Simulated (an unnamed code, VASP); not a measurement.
# Cross-check of TaSe2 (2H TaSe2 monolayer) between VASP and the unnamed code, part 2 of 2

Aim: how closely do two programs agree when they are given the same cell, functional and k mesh? Of the first pair: The structure shown is the start of the unnamed-code relaxation below; VASP solves that cell, so the two are compared at the walk's first step.

VASP 6.6.1 and the unnamed code.

So far: The structure; the unnamed code: relaxation, PBE; VASP: single point, PBE, start cell, pair 1.

**3. VASP: single point, PBE, start cell, pair 1 (continued)**

Level of this step: PBE; plane waves and PAW (Ta_pv, Se) (VASP).

Numbers of over 12 decimals in the logs are rounded to 6 here.

OUTCAR, selected parts (step 3):

```text
ion  position               nearest neighbor table
   1  0.000  0.000  0.500-   2 2.84   3 2.84   2 2.84   3 2.84   2 2.84   3 2.84
   2  0.333  0.667  0.612-   1 2.84   1 2.84   1 2.84
   3  0.333  0.667  0.388-   1 2.84   1 2.84   1 2.84

  LATTYP: Found a hexagonal cell.
 ALAT       =     3.6946000000
 C/A-ratio  =     4.5363503492

 Subroutine GETGRP returns: Found 12 space group operations
 (whereof 12 operations were pure point group operations)

The static configuration has the point symmetry D_3h.

 Found      5 irreducible k-points:

   k-points           NKPTS =      5   k-points in BZ     NKDIM =      5   number of bands    NBANDS=     17

   dimension x,y,z NGX =    24 NGY =   24 NGZ =  112
   dimension x,y,z NGXF=    48 NGYF=   48 NGZF=  224

   ENCUT  =  400.0 eV  29.40 Ry    5.42 a.u.   6.02  6.02 27.33*2*pi/ulx,y,z

   NELECT =      23.0000    total number of electrons

 k-points in reciprocal lattice and weights: Automatic mesh
   0.00000000  0.00000000  0.00000000       0.040
   0.20000000 -0.00000000  0.00000000       0.240
   0.40000000 -0.00000000  0.00000000       0.240
   0.20000000  0.20000000  0.00000000       0.240
   0.40000000  0.20000000  0.00000000       0.240

 average (electrostatic) potential at core
       1 -46.1282       2 -60.0590       3 -60.0590

 E-fermi :  -2.1418

 k-point     1 :       0.0000    0.0000    0.0000
  band No.  band energies     occupation
    ...
      7      -3.7512      2.00000
      8      -3.5359      2.00000
      9      -3.5359      2.00000
     10      -2.8418      2.00000
     11      -2.8418      2.00000
     12      -1.7867      0.00164
     13       0.0546      0.00000
     14       0.0546      0.00000
     15       0.2334      0.00000
     16       0.2334      0.00000
    ...

 k-point     2 :       0.2000   -0.0000    0.0000
  band No.  band energies     occupation
    ...
      8      -4.2586      2.00000
      9      -3.4023      2.00000
     10      -3.3724      2.00000
     11      -3.2959      2.00000
     12      -2.1010      0.61283
     13      -0.2994      0.00000
     14      -0.1124      0.00000
     15       0.1090      0.00000
     16       0.7243      0.00000
     17       2.1956      0.00000

 k-point     3 :       0.4000   -0.0000    0.0000
  band No.  band energies     occupation
    ...
      8      -5.3052      2.00000
      9      -3.9873      2.00000
     10      -3.7559      2.00000
     11      -3.0154      2.00000
     12      -2.4991      1.99842
     13       0.0363      0.00000
     14       0.1631      0.00000
     15       0.7839      0.00000
     16       1.1881      0.00000
     17       2.0241      0.00000

  Total       -6.9870227     -6.9870207    -10.5167374      0.0000000     -0.0000000     -0.0000000
  in kB      -56.5019325    -56.5019164    -85.0456639      0.0000000     -0.0000000     -0.0000000
  external PRESSURE =     -66.0165043 kB  Pullay stress =       0.0000000 kB

  energy-cutoff  :      400.00
  volume of cell :      198.13
      direct lattice vectors                 reciprocal lattice vectors
     3.694600000  0.000000000  0.000000000     0.270665295  0.156268703  0.000000000
    -1.847300000  3.199617000  0.000000000     0.000000000  0.312537407  0.000000000
     0.000000000  0.000000000 16.760000000     0.000000000  0.000000000  0.059665871

 POSITION                                       TOTAL-FORCE (eV/Angst)
 -----------------------------------------------------------------------------------
      0.00000      0.00000      8.38000         0.000000     -0.000000      0.000000
     -0.00000      2.13308     10.25802        -0.000000      0.000000     -2.793866
     -0.00000      2.13308      6.50198        -0.000000      0.000000      2.793866
 -----------------------------------------------------------------------------------
    total drift:                                0.000000     -0.000001     -0.000000

  FREE ENERGIE OF THE ION-ELECTRON SYSTEM (eV)
  ---------------------------------------------------
  free  energy   TOTEN  =       -20.1464033716 eV

  energy  without entropy=      -20.1171677984  energy(sigma->0) =      -20.13178558

 total charge
# of ion       s       p       d       tot
------------------------------------------
    1        0.256   6.092   2.055   8.403
    2        1.475   2.239   0.027   3.741
    3        1.475   2.239   0.027   3.741
--------------------------------------------------
tot          3.207  10.570   2.108  15.885

[... 2 further parts left out ...]
```

**4. Differences**

Known differences besides the potentials themselves: the data sets hold 45 valence electrons in the unnamed code (on its default PAW (the set named soft_2) files) and 23 in VASP; the cutoff is 420 eV in the unnamed code and 400 eV in VASP. Total energies have different zeros and are not compared.

Forces (eV/Å; atoms numbered as in POSCAR):

```
atom       unnamed x, y, z          VASP x, y, z
 Ta1   0.000, 0.000, 0.000   0.000, 0.000, 0.000
 Se2  0.000, 0.000, -2.801  0.000, 0.000, -2.794
 Se3   0.000, 0.000, 2.801   0.000, 0.000, 2.794
```

The forces differ by 3.6 meV/Å r.m.s., which is 0.3 % of the r.m.s. force of 1.317 eV/Å (both taken over all components). Where the cell holds vacuum, a pressure given here is an average over it and none of the material.

**5. The unnamed code: relaxation, PBE**

This run makes the geometry at which the two programs are then compared.

The structure compared here is the end of the unnamed-code relaxation.

This is the run of step 2 again, met here at its other cell.

**6. VASP: single point, PBE, cell relaxed in part, pair 2**

The same cell, functional, mesh and smearing now go to VASP, with its own data sets.

File INCAR:

```
SYSTEM = TaSe2
PREC = Accurate
ENCUT = 500
EDIFF = 1E-06
NELM = 120
ISMEAR = -1
SIGMA = 0.05
LREAL = .FALSE.
ALGO = Normal
GGA = PE
NBANDS = 17
LASPH = .TRUE.
LORBIT = 11
LWAVE = .FALSE.
LCHARG = .FALSE.
ISIF = 2
GGA_COMPAT = .FALSE.
```

File POSCAR:

```
TaSe2
1.0
    3.4803858913      0.0000000000      0.0000000000
   -1.7401929457      3.0141025969      0.0000000000
    0.0000000000      0.0000000000     16.7600000000
Ta Se
1 2
Direct
    0.0000000000      0.0000000000      0.5000000000
    0.3333333333      0.6666666667      0.5995639956
    0.3333333333      0.6666666667      0.4004360044
```

File KPOINTS:

```
Automatic mesh
0
Gamma
5 5 1
0 0 0
```

The projector-augmented-wave data sets are Ta_pv and Se (PBE family, release 64).

Run with:

```sh
$ mpirun -np 1 vasp_std
```

The log of the run:

```text
[... set-up lines as in an earlier step ...]
 entering main loop
       N       E                     dE             d eps       ncg     rms          rms(c)
DAV:   1     0.117024987667E+03    0.11702E+03   -0.10442E+04   210   0.100E+03
DAV:   2    -0.117030857326E+02   -0.12873E+03   -0.12738E+03   231   0.203E+02
DAV:   3    -0.223239508477E+02   -0.10621E+02   -0.10442E+02   234   0.567E+01
DAV:   4    -0.224937254758E+02   -0.16977E+00   -0.16907E+00   249   0.788E+00
[...]
DAV:  19    -0.212777400467E+02   -0.24267E-05   -0.14317E-07   182   0.120E-03    0.379E-04
DAV:  20    -0.212777412094E+02   -0.11626E-05   -0.59420E-08   132   0.811E-04    0.144E-04
DAV:  21    -0.212777413651E+02   -0.15570E-06   -0.67579E-09   103   0.292E-04
   1 F= -.21277741E+02 E0= -.21271124E+02  d E =-.132351E-01
```

Hardware: 1 MPI rank of Intel Xeon Platinum 8559C (Emerald Rapids), shared host.

From OUTCAR (step 6):

```text
  Total        0.0163820      0.0163820      0.0873809     -0.0000000      0.0000000      0.0000000
  in kB        0.1492860      0.1492860      0.7962837     -0.0000000      0.0000000      0.0000000
  external PRESSURE =       0.3649519 kB  Pullay stress =       0.0000000 kB

 POSITION                                       TOTAL-FORCE (eV/Angst)
 -----------------------------------------------------------------------------------
      0.00000      0.00000      8.38000         0.000000      0.000000      0.000000
     -0.00000      2.00940     10.04869        -0.000000      0.000000      0.028951
     -0.00000      2.00940      6.71131        -0.000000      0.000000     -0.028951
 -----------------------------------------------------------------------------------
    total drift:                                0.000000     -0.000000     -0.000000

  FREE ENERGIE OF THE ION-ELECTRON SYSTEM (eV)
  ---------------------------------------------------
  free  energy   TOTEN  =       -21.2777413651 eV

  energy  without entropy=      -21.2645062642  energy(sigma->0) =      -21.27112381

[... 1 part as in an earlier step ...]

[... 2 further parts left out ...]
[key lines of the parts left out:]
E-fermi :  -1.7323
```

**7. Differences**

What differs besides the data sets and the points named for the pairs above, as far as they apply: the data sets hold 45 valence electrons in the unnamed code (on its default PAW (the set named soft_2) files) and 23 in VASP; the cutoff is 420 eV in the unnamed code and 500 eV in VASP; the unnamed code's pressure holds a Pulay correction, VASP's none. Total energies have different zeros and are not compared.

Compared:

```csv
quantity,unnamed code,VASP,difference
pressure (GPa),-0.03,0.04,-0.07
```

The largest component of a force difference here is 31 meV/Å. Where the cell holds vacuum, a pressure given here is an average over it and none of the material.

**8. What came out**

* r.m.s. force difference (single point, PBE, start cell, pair 1): 0.27 % of the r.m.s. force
* r.m.s. force difference (single point, PBE, cell relaxed in part, pair 2): 15 meV/Å

The r.m.s. force difference is 15 meV/Å (single point, PBE, cell relaxed in part, pair 2), beyond the 12 meV/Å picked in this series as the mark of a large difference. The data sets hold unlike numbers of valence electrons (45 in the unnamed code and 23 in VASP), so part of the differences may come from the potentials. What causes the difference of the single point, PBE, cell relaxed in part, pair 2 pair stays open here. Such differences can come from data sets, numerical settings and the points named under the comparisons, not from the functional's error against experiment.

[Lines on the potential files, build, host, timing and source positions are cut from VASP's logs without a mark.]

[Logs are printed without paths, hosts, clocks, repeated set-up lines and the standing remarks that a program may print on its own settings, such as how far it seeks lower states.]

[Hosts, paths, dates, database ids (printed as entryN), source tags and the programs' standing remarks are cut or masked in the printed files.]

[VASP runs that did not converge can be left out without a line of their own.]
